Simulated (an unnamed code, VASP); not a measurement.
**As: VASP beside the unnamed code**

Wanted: the spread between two codes on one cell, functional and k mesh. The structure shown is the end of the unnamed-code relaxation below.

Calculated with the unnamed code; plane waves, with VASP 6.6.1 beside it; PBE.

### 1. The starting structure

The cell holds 2 atoms: 2 As. Cell: a = 3.607 Å, b = 3.607 Å, c = 26.580 Å, α = 90.0°, β = 90.0°, γ = 120.0°. Vacuum lies along c.

### 2. The unnamed code: relaxation, PBE

The unnamed code runs on its default PAW (the set named soft_2) files.

This run makes the geometry at which the two programs are then compared.

Input file input.yaml:

```yaml
crystal:
  lattice:
    - [3.6065035403, 0.0, 0.0]
    - [-1.8032517702, 3.1233236847, 0.0]
    - [0.0, 0.0, 26.58]
  atoms:
    - { symbol: As, position: [0.3333333333, 0.6666666667, 0.4023768301] }
    - { symbol: As, position: [0.6666666667, 0.3333333333, 0.3500686176] }
  periodic: [true, true, false]
kpoints:
  mp_grid: { grid: [9, 9, 1] }
hamiltonian:
  xc: pbe
scf:
  occupations: { method: gaussian, width: 0.02 }
output:
  forces: true
  stress: true
  eigenvalues: true
  write_density: true
  write_potential: true
  elf: true
  volumetric_format: npy
relax:
  adjacent_minimum: "off"
  f_tol: 0.005
  max_steps: 80
  cell: { stress_2d_tol: 0.02 }
```

Run with:

```sh
dft run input.yaml --threads 8 --pin off --max-ram 14336MiB --backend cpu --events-out ev --progress --plain --runs-dir out
```

Numbers of over 12 decimals in the logs are rounded to 6 here.

Log:

```text
Engine: dft, aarch64-unknown-linux-gnu
Pseudopotentials: kind: paw
Pseudopotential: As, paw, valence charge 15, recommended cutoff 420 eV (normal), As.paw
Functional definition: PBE
  parameter kappa = 0.804
  parameter beta = 0.066725
  exchange = pbe_x(kappa = kappa, mu = beta*pi^2/3)
  correlation = pbe_c(beta = beta)
Crystal: 2 atoms, lattice volume = 299.405 Å³
Basis set: ecut = 420 eV, 5801 PW (Γ), exchange–correlation on 50×50×360 points (8 copies of the dense FFT grid, shifted against one another)
Bands: 19, of which v1, the nominal top of the filled ones, is band 15 counted from 1 (14 counted from 0)
Symmetry: 12 space group operations
Space group: P-3m1 (ITA 164), of the structure as read, at distance tolerance 6.7e-5 Å
k-points: 12 of 81
Non-local potential: As, projectors of the file, l = 0: 2, l = 1: 2, l = 2: 3, l = 3: 1
PAW form: soft (Blöchl's): semilocal exchange-correlation on the pseudo side does not see the compensation charge
PAW one-centre angular grid: As, 590 points (default); XC on 64 Gauss nodes
Initial density: superposition of atomic densities (neutral atoms: chi_scale 0, normalization atom), corrected by the library's trained network
Initial wavefunctions: pseudopotential atomic-orbital guess
Functional: x = pbe(κ = 0.804, μ = 0.219515), c = pbe(β = 0.066725)
SCF iter   1: F=—  HF=-9712.267684 eV  |F-HF|=—  |Δ(HF+E_count)|=         —  Δρ=6.74e-4  dr2=1.75e-3  ethr=1.77e-3  ⟨swp⟩=10.8  Hψ=1501  notcnv=0
preconditioner: auto → none  [insulator: Δε(μ)=1.631 eV  Ē_g=9.404 eV  σ=0.020 eV  W_gap=1.00  n_scr=14 (ndim 8)  ℏωp=6.8 eV  f_vac=0.796  D(μ)=0.00/eV (n_scr^D=0)  ε∞_Penn≈1.5]
SCF iter   2: F=—  HF=-9712.266842 eV  |F-HF|=—  |Δ(HF+E_count)|=   8.42e-4  Δρ=3.35e-4  dr2=3.35e-4  ethr=5.82e-6  ⟨swp⟩=3.5  Hψ=670  notcnv=0
SCF iter   3: F=—  HF=-9712.267086 eV  |F-HF|=—  |Δ(HF+E_count)|=   2.45e-4  Δρ=1.01e-4  dr2=2.45e-5  ethr=1.12e-6  ⟨swp⟩=2.8  Hψ=512  notcnv=0
SCF iter   4: F=—  HF=-9712.267081 eV  |F-HF|=—  |Δ(HF+E_count)|=   5.17e-6  Δρ=4.32e-5  dr2=3.04e-6  ethr=8.16e-8  ⟨swp⟩=2.9  Hψ=481  notcnv=0
SCF iter   5: F=—  HF=-9712.267088 eV  |F-HF|=—  |Δ(HF+E_count)|=   6.92e-6  Δρ=5.74e-6  dr2=1.57e-7  ethr=1.01e-8  ⟨swp⟩=3.0  Hψ=514  notcnv=0
iter 6 did not close the SCF: its close was put off until two iterations running show no level that it waits for move by more than its bar (scf_convergence_deferred on its scf_iter line)
SCF iter   6: F=-9712.267088 eV  HF=-9712.267088 eV  |F-HF|=2.31e-8  |Δ(HF+E_count)|=   3.58e-9  Δρ=1.81e-6  dr2=8.94e-9  ethr=3.33e-10  ⟨swp⟩=16.4  Hψ=1981  notcnv=0
SCF iter   7: F=-9712.267088 eV  HF=-9712.267088 eV  |F-HF|=1.40e-9  |Δ(HF+E_count)|=   8.36e-9  Δρ=5.07e-7  dr2=8.69e-10  ethr=2.98e-11  ⟨swp⟩=7.4  Hψ=1470  notcnv=0
SCF 1 converged in 7 iterations: F = -9712.267088 eV  dr2 = 8.69e-10
  greatest PAW one-centre occupation: 0.999 electrons in one spin orbital (limit 2), on the As atom at site 1 (counted from 0), in its partial waves of l = 2
relax step   1: F+E_penalty+E_count = -9712.26708822 eV  Δ(F+E_penalty+E_count) = +0.000e0 eV  max|allowed force component| = 2.857e-4 eV/Å  Δτ_max = 0.0000 Å  P = -0.011 N/m  Ω = 299.405 Å³  fix = [c, alpha, beta]  reactions: c -0.000 N/m  (7 SCF iters, dr2 threshold 1.00e-7 eV, accepted)
Initial density: handed on by an earlier stage of this run
Initial wavefunctions: pseudopotential atomic-orbital guess (no wavefunctions were taken with the density)
iter 1 solved again at ethr=1.98e-7 eV; its pass at ethr=3.10e-3 eV (dr2=5.93e-5 eV) is discarded
SCF iter   1: F=—  HF=-9712.267077 eV  |F-HF|=—  |Δ(HF+E_count)|=         —  Δρ=8.00e-7  dr2=2.24e-9  ethr=1.98e-7  ⟨swp⟩=5.3  Hψ=2390  notcnv=0
eigensolver tolerance schedule: the retry pair's looser diagonalisation over-reported the residual by 26413.62 of it (diagonalisation noise at an unbounded share of the residual, at the tolerance the schedule requests for it); recorded, not acted on — ethr = c·dr2/N_el stays at c = 1.0e-1
preconditioner: auto → none  [insulator: Δε(μ)=1.639 eV  Ē_g=9.433 eV  σ=0.020 eV  W_gap=1.00  n_scr=14 (ndim 8)  ℏωp=6.8 eV  f_vac=0.794  D(μ)=0.00/eV (n_scr^D=0)  ε∞_Penn≈1.5]
SCF iter   2: F=—  HF=-9712.267088 eV  |F-HF|=—  |Δ(HF+E_count)|=   1.08e-5  Δρ=5.99e-7  dr2=2.55e-9  ethr=7.48e-12  ⟨swp⟩=5.3  Hψ=732  notcnv=0
SCF iter   3: F=—  HF=-9712.267088 eV  |F-HF|=—  |Δ(HF+E_count)|=  6.48e-10  Δρ=3.21e-7  dr2=5.47e-10  ethr=7.48e-12  ⟨swp⟩=2.9  Hψ=412  notcnv=0
SCF iter   4: F=—  HF=-9712.267088 eV  |F-HF|=—  |Δ(HF+E_count)|=  4.00e-10  Δρ=1.23e-7  dr2=9.96e-11  ethr=1.82e-12  ⟨swp⟩=3.7  Hψ=453  notcnv=0
SCF iter   5: F=—  HF=-9712.267088 eV  |F-HF|=—  |Δ(HF+E_count)|=  2.18e-11  Δρ=3.83e-8  dr2=7.56e-12  ethr=1.00e-12  ⟨swp⟩=1.9  Hψ=273  notcnv=0
SCF iter   6: F=—  HF=-9712.267088 eV  |F-HF|=—  |Δ(HF+E_count)|=  2.55e-11  Δρ=2.44e-8  dr2=3.58e-12  ethr=1.00e-12  ⟨swp⟩=9.0  Hψ=1334  notcnv=0
SCF iter   7: F=-9712.267088 eV  HF=-9712.267088 eV  |F-HF|=3.64e-12  |Δ(HF+E_count)|=  1.09e-11  Δρ=7.74e-9  dr2=2.98e-13  ethr=1.00e-12  ⟨swp⟩=6.0  Hψ=908  notcnv=0
SCF 2 converged in 7 iterations: F = -9712.267088 eV  dr2 = 2.98e-13
relax step   2: F+E_penalty+E_count = -9712.26708822 eV  Δ(F+E_penalty+E_count) = -4.748e-10 eV  max|allowed force component| = 3.091e-4 eV/Å  Δτ_max = 0.0000 Å  P = -0.011 N/m  Ω = 299.405 Å³  fix = [c, alpha, beta]  reactions: c -0.000 N/m  stress off target by 1.13e-2 N/m on what of the cell is left free  SCF on the basis re-selected at this cell (its energy is not comparable with the rows above)  (7 SCF iters)
basis re-selected at this cell: Δ(F+E_penalty+E_count) = -4.748e-10 eV, ΔP = +0.000 N/m vs the last step (what re-selecting the basis moved, of the pressure what is left beyond the Pulay correction that the steps carried, after the strain that the cell walked since its last selection, with what the two solves' SCF thresholds leave and, on support functions, any second-order correction that the steps lacked; it is no  [...]
SCF converged after 7 iterations
Free energy (F): -9712.267088 eV
Harris-Foulkes:  -9712.267088 eV  (|F-HF|=3.64e-12)
Internal energy: -9712.267088 eV  (E = F + TS)
E sigma→0 (E₀):  -9712.267088 eV
Fermi energy:    -4.552109 eV
--- Per-component energies (eV) ---
  E_band       = -914.309529
  E_kinetic    = 203.909673
  E_local      = -44559.111290  (includes V_loc(G=0)·N_el)
  E_nonlocal   = -1341.468222
  E_hartree    = 22236.741497
  E_xc         = -157.593706
  E_vxc        = -157.138359  (∫ρ·V_xc dr)
  E_paw        = -3669.153259  (= ΣΔE_a)
  E_vpaw       = 466.015608  (= ΣTr[D̂ρ^β])
  E_aug_tail   = 0.000013  (compensation charges beyond the density's cutoff)
  E_ewald      = 17574.408205
  E_smearing   = -0.000000  (= −TS)
  E_closure    = -0.000000  (closes the sum)
  Σ components = -9712.267088   (vs F -9712.267088, Δ=0.00e0)
--- Forces (eV/Å), atoms counted from 1 ---
  atom   1  As    -0.00000000     0.00000000    -0.00030907
  atom   2  As     0.00000000    -0.00000000     0.00030907
  max |Σ_I F_I| component: 5.78e-19 eV/Å
--- 2D stress c σ (N/m, compression-positive) ---
       -0.011333      -0.000000      -0.000000
       -0.000000      -0.011333      -0.000000
        0.000000       0.000000       0.000000
  P = ½ c Tr σ = -0.0113 N/m
--- Band table (eV; the first three rows and the last of 12) ---
  k-point 0: bands = [... 11 lower, -12.5319, -5.9011, -5.3713, -5.3713, -3.4142, -1.8659, -1.8659, -0.5145]
  k-point 1: bands = [... 11 lower, -12.5163, -6.7026, -5.8277, -5.7135, -2.7669, -1.8208, -1.5222, -0.2851]
  k-point 2: bands = [... 11 lower, -12.6274, -8.2865, -6.3595, -5.7469, -3.4832, -1.0179 (-1.0179°), -1.0165, 0.1683]
  k-point 11: bands = [... 11 lower, -15.2916, -9.7098, -7.3428, -7.3428, -3.3375, -0.7803, -0.7803, 2.7355]
  ° read free of the cell's end (the report's vacuum.weakly_bound_levels)
--- Relaxed structure (1 steps of the walk, 1 accepted, 1 SCFs on fresh bases) ---
  F+E_penalty+E_count = -9712.26708822 eV   max|allowed force component| = 3.091e-4 eV/Å   (the final SCF, on the basis selected at the relaxed cell)
  cell:  # Å, volume = 299.4045 Å³
    - [3.606504, 2.8867499240634324e-11, 0.0]
    - [-1.803252, 3.123324, 0.0]
    - [0.0, 0.0, 26.58]
  atoms:
    - { symbol: As, position: [0.333333, 0.666667, 0.402377] }
    - { symbol: As, position: [0.666667, 0.333333, 0.350069] }
```

The job ended after 2.1 s (8 threads of Arm Neoverse V2, shared host).

### 3. VASP: single point, PBE

The same cell, functional, mesh and smearing now go to VASP, with its own data sets.

Lines of VASP's logs that name or quote its potential files are left out.

Input file INCAR:

```
SYSTEM = As
PREC = Accurate
ENCUT = 400
EDIFF = 1E-06
NELM = 120
ISMEAR = 0
SIGMA = 0.02
LREAL = .FALSE.
ALGO = Normal
GGA = PE
NBANDS = 11
LORBIT = 11
LWAVE = .FALSE.
LCHARG = .FALSE.
ISIF = 2
LDIPOL = .TRUE.
IDIPOL = 3
DIPOL = 0.5 0.5 0.376
LVHAR = .TRUE.
LASPH = .TRUE.
GGA_COMPAT = .FALSE.
EFERMI = MIDGAP
NELMDL = -8
```

Input file POSCAR:

```
As
1.0
    3.6065035403      0.0000000000      0.0000000000
   -1.8032517702      3.1233236847      0.0000000000
    0.0000000000      0.0000000000     26.5800000000
As
2
Direct
    0.3333333333      0.6666666667      0.4023768301
    0.6666666667      0.3333333333      0.3500686176
```

Input file KPOINTS:

```
Automatic mesh
0
Gamma
9 9 1
0 0 0
```

Potentials, in the order of the species: As (PBE family, release 64).

Run with:

```sh
mpirun -np 1 vasp_std
```

Log:

```text
[banner, memory and clock lines left out]
running    1 mpi-ranks, on    1 nodes
 distrk:  each k-point on    1 cores,    1 groups
 distr:  one band on    1 cores,    1 groups

 POSCAR found type information on POSCAR As
 POSCAR found :  1 types and       2 ions
 LDA part: xc-table for (Slater+PW92), standard interpolation
 POSCAR, INCAR and KPOINTS ok, starting setup
 FFT: planning ... GRIDC
 FFT: planning ... GRID_SOFT
 FFT: planning ... GRID
 WAVECAR not read
 entering main loop
       N       E                     dE             d eps       ncg     rms          rms(c)
DAV:   1     0.576683439702E+02    0.57668E+02   -0.24290E+03   264   0.465E+02
DAV:   2    -0.378386030927E+01   -0.61452E+02   -0.53864E+02   435   0.882E+01
DAV:   3    -0.935390659006E+01   -0.55700E+01   -0.55612E+01   409   0.367E+01
DAV:   4    -0.939149441050E+01   -0.37588E-01   -0.37577E-01   313   0.359E+00
DAV:   5    -0.939184329694E+01   -0.34889E-03   -0.34888E-03   404   0.365E-01
DAV:   6    -0.939184429059E+01   -0.99365E-06   -0.99365E-06   340   0.174E-02
DAV:   7    -0.939184430501E+01   -0.14424E-07   -0.14397E-07   428   0.183E-03
DAV:   8    -0.939184430503E+01   -0.18190E-10   -0.45589E-10   308   0.850E-05    0.327E+00
DAV:   9    -0.935295176170E+01    0.38893E-01   -0.19319E-02   300   0.723E-01    0.195E+00
DAV:  10    -0.933087179146E+01    0.22080E-01   -0.41872E-02   322   0.107E+00    0.121E-01
DAV:  11    -0.933091581488E+01   -0.44023E-04   -0.13532E-03   346   0.192E-01    0.422E-02
DAV:  12    -0.933077067988E+01    0.14513E-03   -0.20761E-04   364   0.795E-02    0.212E-02
DAV:  13    -0.933075466907E+01    0.16011E-04   -0.58156E-05   337   0.317E-02    0.873E-03
DAV:  14    -0.933077209953E+01   -0.17430E-04   -0.12199E-05   351   0.142E-02    0.625E-03
DAV:  15    -0.933088753767E+01   -0.11544E-03   -0.49405E-05   307   0.233E-02    0.288E-03
DAV:  16    -0.933092359734E+01   -0.36060E-04   -0.21541E-06   400   0.627E-03    0.153E-03
DAV:  17    -0.933095755996E+01   -0.33963E-04   -0.15200E-06   353   0.436E-03    0.988E-04
DAV:  18    -0.933096807450E+01   -0.10515E-04   -0.18641E-07   384   0.120E-03    0.453E-04
DAV:  19    -0.933097898153E+01   -0.10907E-04   -0.56644E-07   345   0.187E-03    0.422E-04
DAV:  20    -0.933098583993E+01   -0.68584E-05   -0.26848E-07   312   0.111E-03    0.387E-04
DAV:  21    -0.933098633314E+01   -0.49321E-06   -0.30628E-09   285   0.180E-04
   1 F= -.93309863E+01 E0= -.93309863E+01  d E =0.000000E+00
```

Hardware: 1 MPI rank of Intel Xeon 6975P-C (Granite Rapids), shared host.

From OUTCAR (step 3):

```text
ion  position               nearest neighbor table
   1  0.333  0.667  0.402-   2 2.50   2 2.50   2 2.50
   2  0.667  0.333  0.350-   1 2.50   1 2.50   1 2.50

  LATTYP: Found a hexagonal cell.
 ALAT       =     3.6065035403
 C/A-ratio  =     7.3700191066

 Subroutine GETGRP returns: Found 12 space group operations
 (whereof  6 operations were pure point group operations)

The static configuration has the point symmetry C_3v.
 The point group associated with its full space group is D_3d.

 Found     12 irreducible k-points:

   k-points           NKPTS =     12   k-points in BZ     NKDIM =     12   number of bands    NBANDS=     11

   dimension x,y,z NGX =    24 NGY =   24 NGZ =  180
   dimension x,y,z NGXF=    48 NGYF=   48 NGZF=  360

   ENCUT  =  400.0 eV  29.40 Ry    5.42 a.u.   5.88  5.88 43.35*2*pi/ulx,y,z

   NELECT =      10.0000    total number of electrons

 k-points in reciprocal lattice and weights: Automatic mesh
   0.00000000  0.00000000  0.00000000       0.012
   0.11111111  0.00000000  0.00000000       0.074
   0.22222222  0.00000000  0.00000000       0.074
   0.33333333  0.00000000  0.00000000       0.074
   0.44444444  0.00000000  0.00000000       0.074
   0.11111111  0.11111111  0.00000000       0.074
   0.22222222  0.11111111  0.00000000       0.148
   0.33333333  0.11111111  0.00000000       0.148
   0.44444444  0.11111111  0.00000000       0.074
   0.22222222  0.22222222  0.00000000       0.074
   0.33333333  0.22222222  0.00000000       0.148
   0.33333333  0.33333333  0.00000000       0.025

 dipolmoment           0.000000      0.000000      0.000004 electrons x Angstroem

 average (electrostatic) potential at core
       1 -58.1939       2 -58.1939

 E-fermi :  -3.1601

 k-point     1 :       0.0000    0.0000    0.0000
  band No.  band energies     occupation
      1     -17.4371      2.00000
      2     -11.1070      2.00000
      3      -4.4854      2.00000
      4      -3.9805      2.00000
      5      -3.9805      2.00000
      6      -2.0378      0.00000
      7      -0.4672      0.00000
      8      -0.4672      0.00000
      9       0.8998      0.00000
     10       1.1464      0.00000
    ...

 k-point     2 :       0.1111    0.0000    0.0000
  band No.  band energies     occupation
      1     -17.2738      2.00000
      2     -11.0922      2.00000
      3      -5.3170      2.00000
      4      -4.4112      2.00000
      5      -4.3233      2.00000
      6      -1.3774      0.00000
      7      -0.4246      0.00000
      8      -0.1209      0.00000
      9       1.1274      0.00000
     10       1.3404      0.00000
    ...

 k-point     3 :       0.2222    0.0000    0.0000
  band No.  band energies     occupation
      1     -16.7933      2.00000
      2     -11.2086      2.00000
      3      -6.8990      2.00000
      4      -4.9701      2.00000
      5      -4.3280      2.00000
      6      -2.0888      0.00000
      7       0.3794      0.00000
      8       0.3902      0.00000
      9       1.5813      0.00000
     10       1.9318      0.00000
    ...

  Total        0.0646450      0.0646450      0.1134945     -0.0000000     -0.0000000      0.0000000
  in kB        0.3459293      0.3459293      0.6073332     -0.0000000     -0.0000000      0.0000000
  external PRESSURE =       0.4330639 kB  Pullay stress =       0.0000000 kB

  energy-cutoff  :      400.00
  volume of cell :      299.40
      direct lattice vectors                 reciprocal lattice vectors
     3.606503540  0.000000000  0.000000000     0.277276866  0.160085873  0.000000000
    -1.803251770  3.123323685  0.000000000     0.000000000  0.320171747  0.000000000
     0.000000000  0.000000000 26.580000000     0.000000000  0.000000000  0.037622272

 POSITION                                       TOTAL-FORCE (eV/Angst)
 -----------------------------------------------------------------------------------
     -0.00000      2.08222     10.69518         0.000000      0.000000      0.086591
      1.80325      1.04111      9.30482        -0.000000      0.000000     -0.086591
 -----------------------------------------------------------------------------------
    total drift:                               -0.000000      0.000000      0.000023

  FREE ENERGIE OF THE ION-ELECTRON SYSTEM (eV)
  ---------------------------------------------------
  free  energy   TOTEN  =        -9.3309863331 eV

  energy  without entropy=       -9.3309863331  energy(sigma->0) =       -9.33098633

 vacuum level on the upper side and lower side of the slab         1.415         1.415

 total charge
# of ion       s       p       d       tot
------------------------------------------
    1        1.295   1.373   0.041   2.709
    2        1.295   1.373   0.041   2.709
--------------------------------------------------
tot          2.589   2.746   0.083   5.418

[... 3 further parts left out ...]
```

The run ends at a pressure of 0.04 GPa, with forces up to 0.087 eV/Å.

### 4. Side by side

Known differences besides the potentials themselves: the unnamed code cuts the interaction across the vacuum, VASP repeats the sheet with a dipole correction (LDIPOL); the data sets hold 30 valence electrons in the unnamed code (on its default PAW (the set named soft_2) files) and 10 in VASP; the cutoff is 420 eV in the unnamed code and 400 eV in VASP. Total energies have different zeros and are not compared.

Compared:

```
              quantity  unnamed  VASP  difference
gap on the k mesh (eV)   1.639  1.641      -0.002
```

Forces (eV/Å; atoms numbered as in POSCAR):

```
atom      unnamed x, y, z          VASP x, y, z
 As1  0.000, 0.000, 0.000   0.000, 0.000, 0.087
 As2  0.000, 0.000, 0.000  0.000, 0.000, -0.087
```

The forces differ by 50 meV/Å r.m.s., where the r.m.s. force is 0.000 eV/Å in the unnamed code and 0.050 eV/Å in VASP: the atoms lie near their places of rest in the unnamed code, so a percentage would say little (all taken over all components). A gap on the mesh is an upper bound, since the band edges may lie between its points. Where the cell holds vacuum, a pressure given here is an average over it and none of the material.

### 5. Outcome

```yaml
r_m_s_force_difference_single_point_pbe: 50 meV/Å
```

**Reading.** The r.m.s. force difference is 50 meV/Å (single point, PBE), beyond the 12 meV/Å picked in this series as the mark of a large difference. The data sets hold unlike numbers of valence electrons (30 in the unnamed code and 10 in VASP), so part of the differences may come from the potentials. What causes the difference of the single point, PBE pair stays open here. Such differences can come from data sets, numerical settings and the points named under the comparisons, not from the functional's error against experiment.

[Lines on the potential files, build, host, timing and source positions are cut from VASP's logs without a mark.]

[Logs are printed without paths, hosts, clocks, repeated set-up lines and the standing remarks that a program may print on its own settings, such as how far it seeks lower states.]

[Hosts, paths, dates, database ids (printed as entryN), source tags and the programs' standing remarks are cut or masked in the printed files.]

[VASP runs that did not converge can be left out without a line of their own.]
